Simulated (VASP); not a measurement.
# ScAg3 (Fm-3m) in VASP: further runs, part 2 of 2

VASP 6.6.1. Earlier steps stand in the parts before.

**3. Single point, PBEsol**

This run uses another cell than the first one, of 17.69 Å³/atom.

Input file INCAR:

```
SYSTEM = ScAg3
  PREC = Accurate
  ENCUT = 500
  EDIFF = 1E-6
  ISMEAR = -1
  SIGMA = 0.1
  LREAL = .FALSE.
  LASPH = .TRUE.
  NELM = 120
  ALGO = Normal
  ISIF = 2
  LWAVE = .FALSE.
  LCHARG = .FALSE.
  GGA = PS
  NBANDS = 30
  GGA_COMPAT = .FALSE.
```

Input file KPOINTS:

```
Automatic mesh
0
G
  6 6 6
  0 0 0
```

Input file POSCAR:

```
ScAg3
1.0
    0.0000000000      3.2831265091      3.2831265091
    3.2831265091      0.0000000000      3.2831265091
    3.2831265091      3.2831265091      0.0000000000
Sc Ag
1 3
Direct
    0.0000000000      0.0000000000      0.0000000000
    0.5000000000      0.5000000000      0.5000000000
    0.2500000000      0.2500000000      0.2500000000
    0.7500000000      0.7500000000      0.7500000000
```

Potentials or basis: VASP PAW PBE potentials, release 64 (Sc_sv, Ag).

Run with:

```bash
$ cat potpaw_PBE.64/Sc_sv/POTCAR potpaw_PBE.64/Ag/POTCAR > POTCAR
$ mpirun -np 1 vasp_std > vasp.out
```

OUTCAR:

```text
SYSTEM = ScAg3
   PREC = Accurate
   ENCUT = 500
   EDIFF = 1E-6
   ISMEAR = -1
   LREAL = .FALSE.
   LASPH = .TRUE.
   NELM = 120
   ISIF = 2
   GGA = PS

 ion  position               nearest neighbor table
   1  0.000  0.000  0.000-   4 2.84   4 2.84   4 2.84   3 2.84   3 2.84   3 2.84   4 2.84   3 2.84
                             2 3.28   2 3.28   2 3.28   2 3.28   2 3.28   2 3.28
   2  0.500  0.500  0.500-   3 2.84   3 2.84   3 2.84   4 2.84   4 2.84   4 2.84   4 2.84   3 2.84
                             1 3.28   1 3.28   1 3.28   1 3.28   1 3.28   1 3.28
[... 722 lines left out ...]
  --------------------------------------------------------------------------------------
  -------------------------------------------------------------------------------------
  Total       -0.0046062     -0.0046062     -0.0046062     -0.0000000     -0.0000000     -0.0000000
  in kB       -0.1042704     -0.1042704     -0.1042704     -0.0000000     -0.0000000     -0.0000000
  external PRESSURE =      -0.1042704 kB  Pullay stress =       0.0000000 kB

 VOLUME and BASIS-vectors are now :
 -----------------------------------------------------------------------------
  energy-cutoff  :      500.00
  volume of cell :       70.78
      direct lattice vectors                 reciprocal lattice vectors
     0.000000000  3.283126509  3.283126509    -0.152293857  0.152293857  0.152293857
     3.283126509  0.000000000  3.283126509     0.152293857 -0.152293857  0.152293857
     3.283126509  3.283126509  0.000000000     0.152293857  0.152293857 -0.152293857

 POSITION                                       TOTAL-FORCE (eV/Angst)
 -----------------------------------------------------------------------------------
      0.00000      0.00000      0.00000        -0.000000     -0.000000      0.000000
      3.28313      3.28313      3.28313        -0.000000     -0.000000      0.000000
      1.64156      1.64156      1.64156        -0.000000     -0.000000     -0.000000
      4.92469      4.92469      4.92469         0.000000      0.000000      0.000000
 -----------------------------------------------------------------------------------
    total drift:                                0.000000      0.000000      0.000000

  FREE ENERGIE OF THE ION-ELECTRON SYSTEM (eV)
  ---------------------------------------------------
  free  energy   TOTEN  =       -17.3809129619 eV

  energy  without entropy=      -17.2940523588  energy(sigma->0) =      -17.33748266
```

OSZICAR:

```text
N       E                     dE             d eps       ncg     rms          rms(c)
DAV:   1     0.386213992304E+03    0.38621E+03   -0.20296E+04   968   0.149E+03
DAV:   2     0.370783541042E+01   -0.38251E+03   -0.36729E+03   960   0.414E+02
DAV:   3    -0.192211906357E+02   -0.22929E+02   -0.21437E+02  1296   0.101E+02
DAV:   4    -0.198373246116E+02   -0.61613E+00   -0.61480E+00  1308   0.176E+01
DAV:   5    -0.198436037142E+02   -0.62791E-02   -0.62786E-02  1160   0.149E+00    0.117E+01
DAV:   6    -0.175603200683E+02    0.22833E+01   -0.61406E+00  1226   0.212E+01    0.539E+00
DAV:   7    -0.174136940070E+02    0.14663E+00   -0.43239E-01  1412   0.688E+00    0.257E+00
DAV:   8    -0.173897638007E+02    0.23930E-01   -0.52856E-02  1384   0.289E+00    0.181E+00
DAV:   9    -0.173810783410E+02    0.86855E-02   -0.62620E-03  1040   0.605E-01    0.122E-01
DAV:  10    -0.173809066471E+02    0.17169E-03   -0.57771E-04  1364   0.302E-01    0.353E-02
DAV:  11    -0.173809122890E+02   -0.56419E-05   -0.40717E-05  1218   0.513E-02    0.118E-02
DAV:  12    -0.173809129619E+02   -0.67290E-06   -0.37410E-06  1102   0.249E-02
   1 F= -.17380913E+02 E0= -.17337483E+02  d E =-.868606E-01
```

stdout:

```text
POSCAR found type information on POSCAR ScAg
 POSCAR found :  2 types and       4 ions
 scaLAPACK will be used
 -----------------------------------------------------------------------------
|                                                                             |
|                                                                             |
|     You enforced a specific xc type in the INCAR file but a different       |
|     I HOPE YOU KNOW WHAT YOU ARE DOING!                                     |
|                                                                             |
 -----------------------------------------------------------------------------

 LDA part: xc-table for (Slater+PW92), standard interpolation
 POSCAR, INCAR and KPOINTS ok, starting setup
 FFT: planning ... GRIDC
 FFT: planning ... GRID_SOFT
 FFT: planning ... GRID
 WAVECAR not read
 entering main loop
```

It took 59 s on 1 thread of Intel Xeon 8259CL, shared host; peak memory 0.21 GiB.

Results:

- Free energy: -17.3809 eV
- Pressure: 0.0 GPa
- Band gap on the k mesh: zero (bands 22 and 23 overlap by 1.74 eV)

Caveat: the PAW data sets were made with another functional, which shifts forces and pressure a little.

**4. Single point, PBEsol**

This run uses another cell than the first one, of 17.96 Å³/atom.

Input file INCAR:

```
ALGO = Normal
EDIFF = 1E-6
ENCUT = 500
GGA = PS
GGA_COMPAT = False
ISIF = 2
ISMEAR = -1
LASPH = True
LCHARG = False
LREAL = False
LWAVE = False
NBANDS = 30
NELM = 120
PREC = Accurate
SIGMA = 0.1
```

Input file KPOINTS:

```
k-points
0
Gamma
  6 6 6
```

Input file POSCAR:

```
ScAg3
1.0
    0.0000000000      3.2994607407      3.2994607407
    3.2994607407      0.0000000000      3.2994607407
    3.2994607407      3.2994607407      0.0000000000
Sc Ag
1 3
Direct
    0.0000000000      0.0000000000      0.0000000000
    0.5000000000      0.5000000000      0.5000000000
    0.2500000000      0.2500000000      0.2500000000
    0.7500000000      0.7500000000      0.7500000000
```

Run with:

```bash
$ cat potpaw_PBE.64/Sc_sv/POTCAR potpaw_PBE.64/Ag/POTCAR > POTCAR
$ mpirun -np 1 vasp_std > vasp.out
```

Run time: 58 s. Hardware: 1 thread of Intel Xeon 8259CL, shared host; peak memory 0.21 GiB.

It converged, with:

```
Free energy            : -17.3763 eV
Pressure               : -1.5 GPa
Band gap on the k mesh : zero (bands 22 and 23 overlap by 1.71 eV)
```

Levels at points of the mesh, in eV from the Fermi level:
```
           k point  band 19  band 20  band 21  band 22  band 23  band 24  band 25  band 26
(0.00, 0.00, 0.00)    -3.83    -3.83     0.64     0.64     0.64     2.04     2.04     4.69
(0.50, 0.00, 0.00)    -3.64    -3.64    -2.73     0.33     0.33     1.74     1.78     1.78
(0.50, 0.50, 0.00)    -3.68    -2.71    -2.26    -0.13    -0.10    -0.10     1.77     1.86
```

Caveat: the PAW data sets were made with another functional, which shifts forces and pressure a little.

**5. The runs side by side**

```csv
cell,gap on the mesh (eV),pressure (GPa)
"a = 4.620 Å, angles 60.0°, 4 atoms",none,1.6
"a = 4.643 Å, angles 60.0°, 4 atoms",none,0.0
"a = 4.666 Å, angles 60.0°, 4 atoms",none,-1.5
```

Alike in all rows: task single point; level PBEsol; potentials or basis VASP PAW PBE potentials, release 64 (Sc_sv, Ag); no spin polarisation; k mesh 6 × 6 × 6; cutoff (eV) 500; smearing fermi-dirac 0.1 eV.

Caveats: the PAW data sets were made with another functional, which shifts forces and pressure a little.

Total energies depend on the potentials used, so only differences within one code and one set of settings carry meaning.
